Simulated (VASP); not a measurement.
# NaCr (Pm-3m) in VASP: reference runs

How does NaCr come out in PBE? The cell is run as given.

All numbers are computed with VASP 6.6.1; they aren't measurements. Logs are shortened: lines on timing, memory, paths and dates and some standing lists are left out, and cuts for length are marked.

### 1 Starting point

Symmetry: Pm-3m, No. 221, cubic system. Conventional cell: a = 3.264 Å, b = 3.264 Å, c = 3.264 Å, α = 90.00°, β = 90.00°, γ = 90.00°. Na (site symmetry m-3m) is surrounded by 8 Cr at 2.83 Å. Cr (site symmetry m-3m) is surrounded by 8 Na at 2.83 Å.

The cell was built by a generator and needn't be a form met in nature.

### 2 Single point, PBE, collinear spin, ferromagnetic start

Contents of INCAR:

```
PREC = Accurate ; ENCUT = 520
EDIFF = 1E-7 ; ISMEAR = -1
SIGMA = 0.05 ; LREAL = F
LASPH = T ; NELM = 150
ALGO = Normal ; ISIF = 2
LWAVE = F ; LCHARG = F
ISPIN = 2 ; MAGMOM = 0 3
LORBIT = 11 ; LMAXMIX = 4
GGA = PE ; NBANDS = 20
```

Contents of KPOINTS:

```
Automatic mesh
0
Gamma
  8 8 8
```

Contents of POSCAR:

```
NaCr
1.0
    3.2638326300      0.0000000000      0.0000000000
    0.0000000000      3.2638326300      0.0000000000
    0.0000000000      0.0000000000      3.2638326300
Na Cr
1 1
Direct
    0.5000000000      0.5000000000      0.5000000000
    0.0000000000      0.0000000000      0.0000000000
```

Potentials or basis: VASP PAW PBE potentials, release 64 (Na_pv, Cr_pv).

On the command line:

```bash
$ cat potpaw_PBE.64/Na_pv/POTCAR potpaw_PBE.64/Cr_pv/POTCAR > POTCAR
$ mpirun -np 1 vasp_std > vasp.out
```

OUTCAR:

```text
PREC = Accurate
   ENCUT = 520
   EDIFF = 1E-7
   ISMEAR = -1
   LREAL = F
   LASPH = T
   NELM = 150
   ISIF = 2
   ISPIN = 2
   LORBIT = 11
   GGA = PE

 ion  position               nearest neighbor table
   1  0.500  0.500  0.500-   2 2.83   2 2.83   2 2.83   2 2.83   2 2.83   2 2.83   2 2.83   2 2.83

   2  0.000  0.000  0.000-   1 2.83   1 2.83   1 2.83   1 2.83   1 2.83   1 2.83   1 2.83   1 2.83

  LATTYP: Found a simple cubic cell.
 ALAT       =     3.2638326300

  Lattice vectors:

 A1 = (   3.2638326300,   0.0000000000,   0.0000000000)
 A2 = (   0.0000000000,   3.2638326300,   0.0000000000)
 A3 = (   0.0000000000,   0.0000000000,   3.2638326300)

Analysis of symmetry for initial positions (statically):
=====================================================================
 Subroutine PRICEL returns:
 Original cell was already a primitive cell.

 Routine SETGRP: Setting up the symmetry group for a
 simple cubic supercell.

 Subroutine GETGRP returns: Found 48 space group operations
 (whereof 48 operations were pure point group operations)
 out of a pool of 48 trial point group operations.

The static configuration has the point symmetry O_h .

Analysis of symmetry for dynamics (positions and initial velocities):
=====================================================================
 Subroutine PRICEL returns:
 Original cell was already a primitive cell.

 Routine SETGRP: Setting up the symmetry group for a
 simple cubic supercell.

 Subroutine GETGRP returns: Found 48 space group operations
 (whereof 48 operations were pure point group operations)
 out of a pool of 48 trial point group operations.

The dynamic configuration has the point symmetry O_h .

Analysis of structural, dynamic, and magnetic symmetry:
=====================================================================
 Subroutine PRICEL returns:
 Original cell was already a primitive cell.

 Routine SETGRP: Setting up the symmetry group for a
 simple cubic supercell.

 Subroutine GETGRP returns: Found 48 space group operations
 (whereof 48 operations were pure point group operations)
 out of a pool of 48 trial point group operations.

The overall configuration has the point symmetry O_h .

 Subroutine INISYM returns: Found 48 space group operations
 (whereof 48 operations are pure point group operations),
 and found     1 'primitive' translations

----------------------------------------------------------------------------------------

                                     Primitive cell

  volume of cell :      34.7683

  direct lattice vectors                    reciprocal lattice vectors
     3.263832630  0.000000000  0.000000000     0.306388260  0.000000000  0.000000000
     0.000000000  3.263832630  0.000000000     0.000000000  0.306388260  0.000000000
     0.000000000  0.000000000  3.263832630     0.000000000  0.000000000  0.306388260

  length of vectors
     3.263832630  3.263832630  3.263832630     0.306388260  0.306388260  0.306388260

  position of ions in fractional coordinates (direct lattice)
     0.500000000  0.500000000  0.500000000
     0.000000000  0.000000000  0.000000000

  ion indices of the primitive-cell ions
   primitive index   ion index
                 1           1
                 2           2

----------------------------------------------------------------------------------------

 KPOINTS: Automatic mesh

Automatic generation of k-mesh.
 Grid dimensions read from file:
 generate k-points for:    8    8    8

 Generating k-lattice:

  Cartesian coordinates                     Fractional coordinates (reciprocal lattice)
     0.038298532  0.000000000  0.000000000     0.125000000  0.000000000  0.000000000
     0.000000000  0.038298532  0.000000000     0.000000000  0.125000000  0.000000000
     0.000000000  0.000000000  0.038298532     0.000000000  0.000000000  0.125000000

  Length of vectors
     0.038298532  0.038298532  0.038298532

  Shift w.r.t. Gamma in fractional coordinates (k-lattice)
     0.000000000  0.000000000  0.000000000

 Subroutine IBZKPT returns following result:
 ===========================================

 Found     35 irreducible k-points:

 Following reciprocal coordinates:
            Coordinates               Weight
  0.000000  0.000000  0.000000      1.000000
  0.125000  0.000000  0.000000      6.000000
  0.250000  0.000000  0.000000      6.000000
  0.375000  0.000000  0.000000      6.000000
  0.500000  0.000000  0.000000      3.000000
  0.125000  0.125000  0.000000     12.000000
[... 16 lines left out ...]
  0.375000  0.375000  0.125000     24.000000
  0.500000  0.375000  0.125000     24.000000
 [... further k-points ...]
   k-points           NKPTS =     35   k-points in BZ     NKDIM =     35   number of bands    NBANDS=     20
   number of dos      NEDOS =    301   number of ions     NIONS =      2
   total plane-waves  NPLWV =  13824
   dimension x,y,z NGX =    24 NGY =   24 NGZ =   24
   dimension x,y,z NGXF=    48 NGYF=   48 NGZF=   48
   ions per type =               1   1
   NGX,Y,Z   is equivalent  to a cutoff of  12.22, 12.22, 12.22 a.u.
   NGXF,Y,Z  is equivalent  to a cutoff of  24.45, 24.45, 24.45 a.u.
 SYSTEM =  unknown system
   PREC   = accura    normal or accurate (medium, high low for compatibility)
   ISTART =      0    job   : 0-new  1-cont  2-samecut
   ICHARG =      2    charge: 1-file 2-atom 10-const
   ISPIN  =      2    spin polarized calculation?
   LNONCOLLINEAR =      F non collinear calculations
   LSORBIT =      F    spin-orbit coupling
   LASPH  =      T    aspherical Exc in radial PAW
   ENCUT  =  520.0 eV  38.22 Ry    6.18 a.u.   6.07  6.07  6.07*2*pi/ulx,y,z
   NELM   =    150;   NELMIN=  2; NELMDL= -5     # of ELM steps
   EDIFF  = 0.1E-06   stopping-criterion for ELM
   LREAL  =      F    real-space projection
   EDIFFG = 0.1E-05   stopping-criterion for IOM
   NSW    =      0    number of steps for IOM
   IBRION =     -1    ionic relax: 0-MD 1-quasi-New 2-CG
   NFREE  =      0    steps in history (QN), initial steepest desc. (CG)
   ISIF   =      2    stress and relaxation
   ISYM   =      2    0-nonsym 1-usesym 2-fastsym
   POTIM  = 0.5000    time-step for ionic-motion
   TEBEG  =    0.0;   TEEND  =   0.0 temperature during run
   PSTRESS=    0.0 pullay stress
   NELECT =      19.0000    total number of electrons
   NUPDOWN=      -1.0000    fix difference up-down
   EMIN   =  10.00;   EMAX   =-10.00  energy-range for DOS
   EFERMI =   0.00;   METHOD = LEGACY
   ISMEAR =    -1;   SIGMA  =   0.05  broadening in eV -4-tet -1-fermi 0-gaus
   EFERMI_NEDOS =   21; number of points for ismear=-14 and -15
   IALGO  =     38    algorithm
   IMIX   =      4    mixing-type and parameters
     AMIX     =   0.40;   BMIX     =  1.00
     AMIX_MAG =   1.60;   BMIX_MAG =  1.00
  volume/ion in A,a.u.               =      17.38       117.31
  Fermi-wavevector in a.u.,A,eV,Ry     =   1.338438  2.529280 24.373686  1.791415
  Thomas-Fermi vector in A             =   2.466908
   LORBIT       =     11    0 simple, 1 ext, 2 COOP (PROOUT), +10 PAW based schemes
   GGA     = PE    functional components
   LHFCALC =     F    Hartree Fock is set to
   AEXX    =    0.0000 exact exchange contribution
   IVDW    =     0    specifies the selected vdW correction
   LEPSILON=     F    determine dielectric tensor
   LRPA    =     F    only Hartree local field effects (RPA)
 spin polarized calculation
  energy-cutoff  :      520.00
  volume of cell :       34.77
 maximum number of plane-waves:       968
   NGX = 13   NGY = 13   NGZ = 13

 number of electron      18.9999971 magnetization       4.5198167

 Free energy of the ion-electron system (eV)
  ---------------------------------------------------
  ext. energy  EPLUGINS =         0.00000000
  ---------------------------------------------------
  free energy    TOTEN  =        -8.05233475 eV

  energy without entropy =       -8.04455118  energy(sigma->0) =       -8.04844297

 E-fermi :   4.8134     XC(G=0): -10.0693

 val. band max:        4.7738702452   @ k =   0.5000   0.3750   0.2500
 cond. band min:       4.9445832126   @ k =   0.5000   0.5000   0.2500
 fundamental gap:      0.1707129673
 Fermi energy:         4.8133531489

 spin component 1

 k-point     1 :       0.0000    0.0000    0.0000
  band No.  band energies     occupation
      1     -39.0864      1.00000
      2     -39.0864      1.00000
      3     -39.0864      1.00000
      4     -18.7906      1.00000
      5     -18.7906      1.00000
      6     -18.7906      1.00000
[... 12 lines left out ...]
     19      20.4658      0.00000
     20      23.9329      0.00000

 k-point     2 :       0.1250    0.0000    0.0000
  band No.  band energies     occupation
      1     -39.0918      1.00000
      2     -39.0860      1.00000
      3     -39.0860      1.00000
      4     -18.8053      1.00000
      5     -18.7897      1.00000
      6     -18.7897      1.00000
[... 12 lines left out ...]
     19      21.2167      0.00000
     20      22.1026      0.00000

 k-point     3 :       0.2500    0.0000    0.0000
  band No.  band energies     occupation
      1     -39.1048      1.00000
      2     -39.0849      1.00000
      3     -39.0849      1.00000
      4     -18.8406      1.00000
      5     -18.7876      1.00000
      6     -18.7876      1.00000
[... 12 lines left out ...]
     19      20.0885      0.00000
     20      20.7616      0.00000

 k-point     4 :       0.3750    0.0000    0.0000
  band No.  band energies     occupation
      1     -39.1178      1.00000
      2     -39.0838      1.00000
      3     -39.0838      1.00000
      4     -18.8755      1.00000
      5     -18.7855      1.00000
      6     -18.7855      1.00000
[... 429 lines left out ...]
 k-point    23 :       0.3750    0.3750    0.1250
  band No.  band energies     occupation
      1     -39.1147      1.00000
      2     -39.1147      1.00000
      3     -39.0866      1.00000
      4     -18.8600      1.00000
      5     -18.8570      1.00000
      6     -18.7904      1.00000
[... 12 lines left out ...]
     19      18.7019      0.00000
     20      20.6102      0.00000

 k-point    24 :       0.5000    0.3750    0.1250
  band No.  band energies     occupation
      1     -39.1201      1.00000
      2     -39.1143      1.00000
      3     -39.0861      1.00000
      4     -18.8712      1.00000
      5     -18.8561      1.00000
      6     -18.7890      1.00000
[... 12 lines left out ...]
     19      18.9618      0.00000
     20      20.0067      0.00000

 [... further k-points ...]

 spin component 2

 k-point     1 :       0.0000    0.0000    0.0000
  band No.  band energies     occupation
      1     -35.2745      1.00000
      2     -35.2745      1.00000
      3     -35.2745      1.00000
      4     -18.7729      1.00000
      5     -18.7729      1.00000
      6     -18.7729      1.00000
[... 12 lines left out ...]
     19      21.5159      0.00000
     20      24.8486      0.00000

 k-point     2 :       0.1250    0.0000    0.0000
  band No.  band energies     occupation
      1     -35.2809      1.00000
      2     -35.2740      1.00000
      3     -35.2740      1.00000
      4     -18.7873      1.00000
      5     -18.7720      1.00000
      6     -18.7720      1.00000
[... 12 lines left out ...]
     19      22.2663      0.00000
     20      23.2205      0.00000

 k-point     3 :       0.2500    0.0000    0.0000
  band No.  band energies     occupation
      1     -35.2960      1.00000
      2     -35.2727      1.00000
      3     -35.2727      1.00000
      4     -18.8218      1.00000
      5     -18.7700      1.00000
      6     -18.7700      1.00000
[... 12 lines left out ...]
     19      21.4798      0.00000
     20      21.7706      0.00000

 k-point     4 :       0.3750    0.0000    0.0000
  band No.  band energies     occupation
      1     -35.3111      1.00000
      2     -35.2713      1.00000
      3     -35.2713      1.00000
      4     -18.8560      1.00000
      5     -18.7680      1.00000
      6     -18.7680      1.00000
[... 429 lines left out ...]
 k-point    23 :       0.3750    0.3750    0.1250
  band No.  band energies     occupation
      1     -35.3075      1.00000
      2     -35.3074      1.00000
      3     -35.2745      1.00000
      4     -18.8416      1.00000
      5     -18.8388      1.00000
      6     -18.7733      1.00000
[... 12 lines left out ...]
     19      19.8509      0.00000
     20      21.3226      0.00000

 k-point    24 :       0.5000    0.3750    0.1250
  band No.  band energies     occupation
      1     -35.3137      1.00000
      2     -35.3069      1.00000
      3     -35.2739      1.00000
      4     -18.8527      1.00000
      5     -18.8379      1.00000
      6     -18.7720      1.00000
[... 12 lines left out ...]
     19      20.3867      0.00000
     20      20.6840      0.00000

 [... further k-points ...]

------------------------ aborting loop because EDIFF is reached ----------------------------------------

  FORCE on cell =-STRESS in cart. coord.  units (eV):
  Direction    XX          YY          ZZ          XY          YZ          ZX
  --------------------------------------------------------------------------------------
  -------------------------------------------------------------------------------------
  Total        3.3631362      3.3631362      3.3631362      0.0000000      0.0000000     -0.0000000
  in kB      154.9784789    154.9784789    154.9784789      0.0000000      0.0000000     -0.0000000
  external PRESSURE =     154.9784789 kB  Pullay stress =       0.0000000 kB

 VOLUME and BASIS-vectors are now :
 -----------------------------------------------------------------------------
  energy-cutoff  :      520.00
  volume of cell :       34.77
      direct lattice vectors                 reciprocal lattice vectors
     3.263832630  0.000000000  0.000000000     0.306388260  0.000000000  0.000000000
     0.000000000  3.263832630  0.000000000     0.000000000  0.306388260  0.000000000
     0.000000000  0.000000000  3.263832630     0.000000000  0.000000000  0.306388260

 POSITION                                       TOTAL-FORCE (eV/Angst)
 -----------------------------------------------------------------------------------
      1.63192      1.63192      1.63192         0.000000      0.000000      0.000000
      0.00000      0.00000      0.00000         0.000000      0.000000      0.000000
 -----------------------------------------------------------------------------------
    total drift:                                0.000000      0.000000     -0.000000

  FREE ENERGIE OF THE ION-ELECTRON SYSTEM (eV)
  ---------------------------------------------------
  free  energy   TOTEN  =        -8.0523347508 eV

  energy  without entropy=       -8.0445511836  energy(sigma->0) =       -8.04844297

 total charge

# of ion       s       p       d       tot
------------------------------------------
    1        0.174   6.028   0.000   6.202
    2        0.319   6.125   4.136  10.580
--------------------------------------------------
tot          0.494  12.153   4.136  16.783

 magnetization (x)

# of ion       s       p       d       tot
------------------------------------------
    1       -0.017   0.024   0.000   0.007
    2        0.043   0.045   3.820   3.908
--------------------------------------------------
tot          0.026   0.069   3.820   3.915
```

Run time: 45 s. Hardware: 1 thread of Intel Xeon Platinum 8175M at 2.50GHz (Skylake/Cascade Lake), shared host; peak memory 0.17 GiB.

Results:

* Free energy: -8.0523 eV
* Pressure: 15.5 GPa
* Band gap on the k mesh: none (metal or under the smearing width)
* Net moment: 4.52 μB per cell
* Site moments: Na +0.01; Cr +3.91 μB
* Valence electrons inside the program's atomic spheres: Na 6.20; Cr 10.58

Caveat: so large a pressure means that the cell lies far from this level's equilibrium, or that cutoff or potentials fall short.
